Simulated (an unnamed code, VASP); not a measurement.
# Cross-check of H8C59 (C(110) slab, H on the bottom face, stepped) between VASP and the unnamed code

Aim: how closely do two programs agree when they are given the same cell, functional and k mesh? The cell is taken from a series of runs on this material, whose earlier steps may have relaxed, scaled, displaced or heated it; both programs get it as it stands.

Main program and level: unnamed code; plane waves, with VASP 6.6.1 beside it; PBE with D3(BJ).

**1. The starting structure**

The cell holds 201 atoms: 177 C and 24 H. Cell: a = 10.089 Å, b = 10.701 Å, c = 19.718 Å, α = 90.0°, β = 90.0°, γ = 90.0°. It derives from C (diamond-structure). As first built, before any earlier steps moved the atoms or strained the cell (in the runner's words): diamond-structure C (a = 3.567 A), (110) slab of 8 atomic planes, 4 x 3 surface cells, H on the broken bonds of the bottom face; the top repeat layer removed from half of the cell (two steps); displaced by a Gaussian of 0.02 A. Vacuum lies along c.

**2. VASP: single point, PBE with D3(BJ)**

With cell and atoms fixed, the geometry can't cause a difference; cores, projectors, grids and the points listed under the comparison can.

Lines of VASP's logs that name or quote its potential files are left out.

INCAR

```
SYSTEM = H8C59
PREC = Accurate
ENCUT = 520
EDIFF = 1E-06
NELM = 120
ISMEAR = -1
SIGMA = 0.05
LREAL = Auto
ALGO = Normal
GGA = PE
IVDW = 12
NBANDS = 506
LORBIT = 11
LWAVE = .FALSE.
LCHARG = .FALSE.
ISIF = 2
LASPH = .TRUE.
GGA_COMPAT = .FALSE.
EFERMI = MIDGAP
```

POSCAR

```
H8C59
1.0
   10.0890000000      0.0000000000      0.0000000000
    0.0000000000     10.7010000000      0.0000000000
    0.0000000000      0.0000000000     19.7178600000
C H
177 24
Direct
    0.8719600000      0.1709100000      0.2994300000
    0.0006600000      0.0815200000      0.2984500000
    0.9998600000      0.0007400000      0.3615000000
    0.8751900000      0.2520200000      0.3622300000
    0.8745100000      0.1675700000      0.4260900000
    0.9993400000      0.0848000000      0.4252800000
    0.9995500000      0.0013000000      0.4891500000
    0.8745400000      0.2506800000      0.4906200000
    0.8750900000      0.1654900000      0.5548700000
    0.9998500000      0.0850600000      0.5529800000
    0.0028400000      0.0012000000      0.6162300000
    0.8788700000      0.2483900000      0.6221300000
    0.8787000000      0.1490700000      0.6790000000
    0.0145800000      0.0794300000      0.6816600000
    0.1238300000      0.1692000000      0.2981300000
    0.2521400000      0.0850300000      0.2997400000
    0.2502200000      0.0011300000      0.3615500000
    0.1247000000      0.2532600000      0.3612200000
    0.1244700000      0.1686200000      0.4246500000
    0.2498500000      0.0850600000      0.4247000000
    0.2498900000      0.0019600000      0.4877700000
    0.1246700000      0.2521800000      0.4880800000
    0.1253600000      0.1694500000      0.5513000000
    0.2500400000      0.0872300000      0.5505100000
    0.2504200000      0.0081400000      0.6133300000
    0.1264300000      0.2556200000      0.6135300000
    0.1230700000      0.1792200000      0.6795200000
    0.2511900000      0.1072000000      0.6799000000
    0.2494500000      0.0075800000      0.7301500000
    0.1212100000      0.2889200000      0.7284600000
[... 165 atom lines left out ...]
    0.6226700000      0.5601800000      0.2534000000
    0.7493200000      0.3589100000      0.2530200000
    0.3758800000      0.8925800000      0.2512600000
    0.5004800000      0.6920900000      0.2532700000
    0.6269900000      0.8922000000      0.2533600000
    0.7495700000      0.6925000000      0.2547800000
```

KPOINTS

```
Automatic mesh
0
Gamma
1 1 1
0 0 0
```

PAW data sets: C and H (PBE family, release 64).

The run is started by

```sh
$ export OMP_NUM_THREADS=3
$ mpirun -np 1 vasp_gam
```

Numbers of over 12 decimals in the logs are rounded to 6 here.

Log:

```text
[banner, memory and clock lines left out]
running    1 mpi-ranks, on    1 nodes
[...]
Offloading initialized ...    1 GPUs detected
[...]
LDA part: xc-table for (Slater+PW92), standard interpolation
 POSCAR, INCAR and KPOINTS ok, starting setup
[...]
entering main loop
       N       E                     dE             d eps       ncg     rms          rms(c)
DAV:   1     0.673807742327E+04    0.67381E+04   -0.40251E+05  1036   0.140E+03
DAV:   2    -0.960564723616E+03   -0.76986E+04   -0.73078E+04  1406   0.343E+02
DAV:   3    -0.169900323314E+04   -0.73844E+03   -0.72806E+03  1296   0.108E+02
DAV:   4    -0.172426373276E+04   -0.25260E+02   -0.25152E+02  1360   0.213E+01
[...]
DAV:  30    -0.165246045404E+04   -0.34270E-05   -0.29668E-07   840   0.674E-04    0.375E-04
DAV:  31    -0.165246045636E+04   -0.23199E-05   -0.18914E-07   840   0.428E-04    0.352E-04
DAV:  32    -0.165246045710E+04   -0.74395E-06   -0.43984E-08   840   0.240E-04
   1 F= -.16823593E+04 E0= -.16823153E+04  d E =-.881447E-01
```

Hardware: 1 × NVIDIA H100 80GB HBM3 (shared with other runs) with 1 MPI rank × 3 threads of AMD EPYC 7R13 (Zen 3), shared host.

Parts of OUTCAR (step 2):

```text
  FREE ENERGIE OF THE ION-ELECTRON SYSTEM (eV)
  ---------------------------------------------------
  free  energy   TOTEN  =     -1682.3593329087 eV

  energy  without entropy=    -1682.2711882454  energy(sigma->0) =    -1682.31526058
```

**3. The unnamed code: single point, PBE with D3(BJ)**

The unnamed code runs on its default PAW (the set named soft_2) files.

The same cell, functional, mesh and smearing now go to the unnamed code, which takes its cutoff from its data sets.

input.yaml

```yaml
crystal:
  lattice:
    - [10.089, 0.0, 0.0]
    - [0.0, 10.701, 0.0]
    - [0.0, 0.0, 19.71786]
  atoms:
    - { symbol: C, position: [0.87196, 0.17091, 0.29943] }
    - { symbol: C, position: [0.00066, 0.08152, 0.29845] }
    - { symbol: C, position: [0.99986, 0.00074, 0.3615] }
    - { symbol: C, position: [0.87519, 0.25202, 0.36223] }
    - { symbol: C, position: [0.87451, 0.16757, 0.42609] }
    - { symbol: C, position: [0.99934, 0.0848, 0.42528] }
    - { symbol: C, position: [0.99955, 0.0013, 0.48915] }
    - { symbol: C, position: [0.87454, 0.25068, 0.49062] }
    - { symbol: C, position: [0.87509, 0.16549, 0.55487] }
    - { symbol: C, position: [0.99985, 0.08506, 0.55298] }
    - { symbol: C, position: [0.00284, 0.0012, 0.61623] }
    - { symbol: C, position: [0.87887, 0.24839, 0.62213] }
    - { symbol: C, position: [0.8787, 0.14907, 0.679] }
    - { symbol: C, position: [0.01458, 0.07943, 0.68166] }
    - { symbol: C, position: [0.12383, 0.1692, 0.29813] }
    - { symbol: C, position: [0.25214, 0.08503, 0.29974] }
    - { symbol: C, position: [0.25022, 0.00113, 0.36155] }
    - { symbol: C, position: [0.1247, 0.25326, 0.36122] }
    - { symbol: C, position: [0.12447, 0.16862, 0.42465] }
    - { symbol: C, position: [0.24985, 0.08506, 0.4247] }
    - { symbol: C, position: [0.24989, 0.00196, 0.48777] }
    - { symbol: C, position: [0.12467, 0.25218, 0.48808] }
    - { symbol: C, position: [0.12536, 0.16945, 0.5513] }
    - { symbol: C, position: [0.25004, 0.08723, 0.55051] }
    - { symbol: C, position: [0.25042, 0.00814, 0.61333] }
    - { symbol: C, position: [0.12643, 0.25562, 0.61353] }
    - { symbol: C, position: [0.12307, 0.17922, 0.67952] }
    - { symbol: C, position: [0.25119, 0.1072, 0.6799] }
    - { symbol: C, position: [0.24945, 0.00758, 0.73015] }
    - { symbol: C, position: [0.12121, 0.28892, 0.72846] }
[... 165 atom lines left out ...]
    - { symbol: H, position: [0.62267, 0.56018, 0.2534] }
    - { symbol: H, position: [0.74932, 0.35891, 0.25302] }
    - { symbol: H, position: [0.37588, 0.89258, 0.25126] }
    - { symbol: H, position: [0.50048, 0.69209, 0.25327] }
    - { symbol: H, position: [0.62699, 0.8922, 0.25336] }
    - { symbol: H, position: [0.74957, 0.6925, 0.25478] }
kpoints:
  mp_grid: { grid: [1, 1, 1] }
hamiltonian:
  xc: pbe
  dispersion: d3bj
scf:
  occupations: { method: fermi_dirac, width: 0.05 }
output:
  forces: true
  populations: true
  dos:
    method: { smearing: { sigma: 0.1 } }
    de: 0.1
    projected:
      site_lists:
        C: [C]
        H: [H]
        hydrogen: [177, 178, 179, 180, 181, 182, 183, 184, 185, 186, 187, 188, 189, 190, 191, 192, 193, 194, 195, 196, 197, 198, 199, 200]
  eigenvalues: true
  write_density: true
  write_potential: true
  volumetric_format: npy
  elf: true
```

The run is started by

```sh
$ dft run input.yaml --threads 8 --pin off --max-ram 15872MiB --backend cpu --events-out ev --progress --plain --runs-dir out
```

Log:

```text
Engine: dft, aarch64-unknown-linux-gnu
Pseudopotentials: kind: paw
Pseudopotential: C, paw, valence charge 4, recommended cutoff 420 eV (normal), C.paw
Pseudopotential: H, paw, valence charge 1, recommended cutoff 420 eV (normal), H.paw
Functional definition: PBE
  parameter kappa = 0.804
  parameter beta = 0.066725
  exchange = pbe_x(kappa = kappa, mu = beta*pi^2/3)
  correlation = pbe_c(beta = beta)
Crystal: 201 atoms, lattice volume = 2128.787 Å³
Basis set: ecut = 420 eV, 41567 PW (Γ), exchange–correlation on 144×144×270 points (8 copies of the dense FFT grid, shifted against one another)
Bands: 567, of which v1, the nominal top of the filled ones, is band 366 counted from 1 (365 counted from 0)
Symmetry: 1 space group operations
Space group: P1 (ITA 1), of the structure as read, at distance tolerance 1.3e-4 Å
k-points: 1
Non-local potential: C, projectors of the file, l = 0: 2, l = 1: 2, l = 2: 1
Non-local potential: H, projectors of the file, l = 0: 2, l = 1: 1
PAW form: soft (Blöchl's): semilocal exchange-correlation on the pseudo side does not see the compensation charge
PAW one-centre angular grid: C, 110 points (default); XC on 64 Gauss nodes
PAW one-centre angular grid: H, 110 points (default); XC on 64 Gauss nodes
Initial density: superposition of atomic densities (neutral atoms: chi_scale 0, normalization atom), corrected by the library's trained network
Initial wavefunctions: pseudopotential atomic-orbital guess
Functional: x = pbe(κ = 0.804, μ = 0.219515), c = pbe(β = 0.066725)
SCF iter   1: F=—  HF=-44767.061114 eV  |F-HF|=—  |Δ(HF+E_count)|=         —  Δρ=1.20e-2  dr2=1.77e1  ethr=1.77e-3  ⟨swp⟩=7.0  Hψ=2960  notcnv=0  defer=166
preconditioner: auto → LDOS  [metal: Δε(μ)=0.049 eV  Ē_g=15.987 eV  σ=0.050 eV  W_gap=0.24  n_scr=426 (ndim 8)  ℏωp=21.8 eV  f_vac=0.426  D(μ)=20.40/eV (n_scr^D=76)  β→1.0]
SCF iter   2: F=—  HF=-44767.109286 eV  |F-HF|=—  |Δ(HF+E_count)|=   4.82e-2  Δρ=2.15e-2  dr2=2.04e1  ethr=1.77e-3  ⟨swp⟩=3.0  Hψ=784  notcnv=0  defer=191
SCF iter   3: F=—  HF=-44765.662270 eV  |F-HF|=—  |Δ(HF+E_count)|=    1.45e0  Δρ=5.59e-3  dr2=1.17e0  ethr=1.77e-3  ⟨swp⟩=2.0  Hψ=672  notcnv=0  defer=187
SCF iter   4: F=—  HF=-44765.527136 eV  |F-HF|=—  |Δ(HF+E_count)|=   1.35e-1  Δρ=1.87e-3  dr2=1.52e-1  ethr=1.59e-4  ⟨swp⟩=3.0  Hψ=1254  notcnv=0  defer=191
SCF iter   5: F=—  HF=-44765.507023 eV  |F-HF|=—  |Δ(HF+E_count)|=   2.01e-2  Δρ=1.19e-3  dr2=5.44e-2  ethr=2.08e-5  ⟨swp⟩=3.0  Hψ=763  notcnv=0  defer=191
SCF iter   6: F=—  HF=-44765.504732 eV  |F-HF|=—  |Δ(HF+E_count)|=   2.29e-3  Δρ=6.51e-4  dr2=1.59e-2  ethr=7.43e-6  ⟨swp⟩=2.0  Hψ=594  notcnv=0  defer=191
SCF iter   7: F=—  HF=-44765.504300 eV  |F-HF|=—  |Δ(HF+E_count)|=   4.32e-4  Δρ=3.65e-4  dr2=5.93e-3  ethr=2.17e-6  ⟨swp⟩=2.0  Hψ=708  notcnv=0  defer=191
SCF iter   8: F=—  HF=-44765.503946 eV  |F-HF|=—  |Δ(HF+E_count)|=   3.54e-4  Δρ=2.03e-4  dr2=1.10e-3  ethr=8.10e-7  ⟨swp⟩=2.0  Hψ=711  notcnv=0  defer=191
SCF iter   9: F=—  HF=-44765.503916 eV  |F-HF|=—  |Δ(HF+E_count)|=   2.97e-5  Δρ=6.27e-5  dr2=1.18e-4  ethr=1.50e-7  ⟨swp⟩=3.0  Hψ=743  notcnv=0  defer=191
SCF iter  10: F=—  HF=-44765.503955 eV  |F-HF|=—  |Δ(HF+E_count)|=   3.86e-5  Δρ=2.83e-5  dr2=2.46e-5  ethr=1.62e-8  ⟨swp⟩=3.0  Hψ=743  notcnv=0  defer=191
SCF iter  11: F=—  HF=-44765.507755 eV  |F-HF|=—  |Δ(HF+E_count)|=   3.80e-3  Δρ=1.40e-5  dr2=5.48e-6  ethr=3.36e-9  ⟨swp⟩=2.0  Hψ=778  notcnv=0  defer=191
SCF iter  12: F=—  HF=-44765.507757 eV  |F-HF|=—  |Δ(HF+E_count)|=   2.38e-6  Δρ=8.25e-6  dr2=1.56e-6  ethr=7.49e-10  ⟨swp⟩=2.0  Hψ=703  notcnv=0  defer=191
SCF iter  13: F=—  HF=-44765.507759 eV  |F-HF|=—  |Δ(HF+E_count)|=   1.50e-6  Δρ=3.72e-6  dr2=3.84e-7  ethr=2.14e-10  ⟨swp⟩=2.0  Hψ=709  notcnv=0  defer=191
SCF iter  14: F=—  HF=-44765.507759 eV  |F-HF|=—  |Δ(HF+E_count)|=   2.70e-7  Δρ=1.96e-6  dr2=1.20e-7  ethr=1.37e-11  ⟨swp⟩=36.0  Hψ=7298  notcnv=0
SCF iter  15: F=-44765.507759 eV  HF=-44765.507759 eV  |F-HF|=2.55e-9  |Δ(HF+E_count)|=   5.42e-8  Δρ=1.11e-6  dr2=3.73e-8  ethr=1.37e-11  ⟨swp⟩=11.0  Hψ=3814  notcnv=0
SCF 1 converged in 15 iterations: F = -44765.507759 eV  dr2 = 3.73e-8
  greatest PAW one-centre occupation: 0.667 electrons in one spin orbital (limit 2), on the C atom at site 73 (counted from 0), in its partial waves of l = 0
[...]
--- Löwdin populations: 201 sites ---
  site symbol       q [e]
     0      C      4.1325
     1      C      4.1274
     2      C      3.9783
     3      C      3.9796
     4      C      3.9845
     5      C      3.9853
     6      C      3.9831
     7      C      3.9821
     8      C      3.9865
     9      C      3.9859
    10      C      3.9632
    11      C      3.9688
    12      C      3.9636
    13      C      3.9781
    14      C      4.1267
    15      C      4.1124
    16      C      3.9806
    17      C      3.9817
    18      C      3.9866
    19      C      3.9847
    20      C      3.9866
    21      C      3.9839
    22      C      3.9852
    23      C      3.9782
[...]
193      H      0.8506
   194      H      0.8486
   195      H      0.8475
   196      H      0.8520
   197      H      0.8544
   198      H      0.8356
   199      H      0.8441
   200      H      0.8281
  spilling = 0.005043 (of n_electrons = 732.000000)
```

Wall time 49 s (8 threads of Arm Neoverse V1, shared host); peak memory 3.2 GiB.

The column dr2 measures how far the density is from self-consistency, as an energy; F and HF (Harris–Foulkes) agree once it is small.

**4. Comparison**

Known differences besides the potentials themselves: the cutoff is 420 eV in the unnamed code and 520 eV in VASP (PREC = Accurate, projectors in real space). Total energies have different zeros and are not compared.

Both answers:

```
              quantity  unnamed  VASP  difference
gap on the k mesh (eV)   0.228  0.226      +0.002
```

Forces on 10 of the 201 atoms, those with the largest forces and the largest differences (eV/Å; atoms numbered as in POSCAR):

```csv
atom,"unnamed code x, y, z","VASP x, y, z"
C1,"1.180, -3.840, 0.755","1.190, -3.850, 0.738"
C2,"-0.516, 3.253, 0.974","-0.527, 3.256, 0.969"
C59,"-0.006, -0.004, 0.023","0.044, 0.002, 0.041"
C60,"-2.251, 1.325, 0.502","-2.272, 1.331, 0.499"
C75,"0.012, -0.005, 0.009","-0.039, -0.004, 0.031"
C76,"1.288, -1.065, -1.929","1.297, -1.069, -1.926"
C91,"-0.514, 3.388, 1.325","-0.511, 3.380, 1.318"
C150,"-0.836, 2.333, 0.684","-0.852, 2.328, 0.673"
C163,"0.012, 0.021, 0.006","0.057, 0.023, 0.033"
C165,"-0.756, 2.435, 1.550","-0.767, 2.435, 1.529"
```

The forces differ by 11 meV/Å r.m.s., which is 2.2 % of the r.m.s. force of 0.500 eV/Å (both taken over all components). A gap on the mesh is an upper bound, since the band edges may lie between its points. Where the cell holds vacuum, a pressure given here is an average over it and none of the material.

**5. Results**

```yaml
r_m_s_force_difference_single_point_pbe_with_d3_bj: 2.2 % of the r.m.s. force
```

The r.m.s. force difference is 2.2 % of the r.m.s. force (single point, PBE with D3(BJ)), within the 3 % picked in this series as the mark of a large difference. How closely two codes agree says nothing of how well the functional describes the real material.

[Lines on the potential files, build, host, timing and source positions are cut from VASP's logs without a mark.]

[Logs are printed without paths, hosts, clocks, repeated set-up lines and the standing remarks that a program may print on its own settings, such as how far it seeks lower states.]

[Hosts, paths, dates, database ids (printed as entryN), source tags and the programs' standing remarks are cut or masked in the printed files.]

[VASP runs that did not converge can be left out without a line of their own.]
